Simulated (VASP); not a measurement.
A run of VASP 6.6.1 is set up as follows.

File INCAR:

```
SYSTEM = Cu5C2
  PREC = Accurate
  ENCUT = 520
  EDIFF = 1E-6
  ISMEAR = -1
  SIGMA = 0.05
  LREAL = .FALSE.
  LASPH = .TRUE.
  NELM = 80
  ALGO = Fast
  ISIF = 2
  LWAVE = .FALSE.
  LCHARG = .FALSE.
  GGA = RE
  LUSE_VDW = .TRUE.
  AGGAC = 0.0
  NBANDS = 40
```

File KPOINTS:

```
regular mesh
0
G
  12 12 1
  0 0 0
```

POSCAR

```
Cu5C2
1.0
    2.5560000000      0.0000000000      0.0000000000
   -1.2780000000      2.2135609321      0.0000000000
    0.0000000000      0.0000000000     24.5980000000
Cu C
5 2
Direct
    0.0000000000      0.0000000000      0.2642491259
    0.3333333333      0.6666666667      0.3490934222
    0.6666666667      0.3333333333      0.4339377185
    0.0000000000      0.0000000000      0.5187820148
    0.3333333333      0.6666666667      0.6036263111
    0.3333333333      0.6666666667      0.7357508741
    0.6666666667      0.3333333333      0.7357508741
```

Potentials or basis: VASP PAW PBE potentials, release 64 (Cu, C).

Run with:

```sh
$ cat potpaw_PBE.64/Cu/POTCAR potpaw_PBE.64/C/POTCAR > POTCAR
$ mpirun -np 1 vasp_std > vasp.out
```

**Question.** Estimate the largest force.

**Answer.** 0.291 eV/Å.

**Question.** What does it give for the band gap on the k mesh?

**Answer.** None (metal or under the smearing width).

Forces on the atoms (eV/Å):
```
Cu   0.000  0.000 -0.291
Cu   0.000  0.000  0.034
Cu   0.000  0.000  0.007
Cu   0.000  0.000 -0.018
Cu   0.000  0.000  0.183
C    0.000  0.000  0.023
C    0.000  0.000  0.062
```

Caveat: the PAW data sets were made with another functional, which shifts forces and pressure a little.

Cost: the vdW-DF single point behind this (7 atoms in its input) took 7.9 min on one MPI rank of Intel Xeon Platinum 8259CL (Skylake/Cascade Lake). The host was shared with other jobs, which can slow a run.
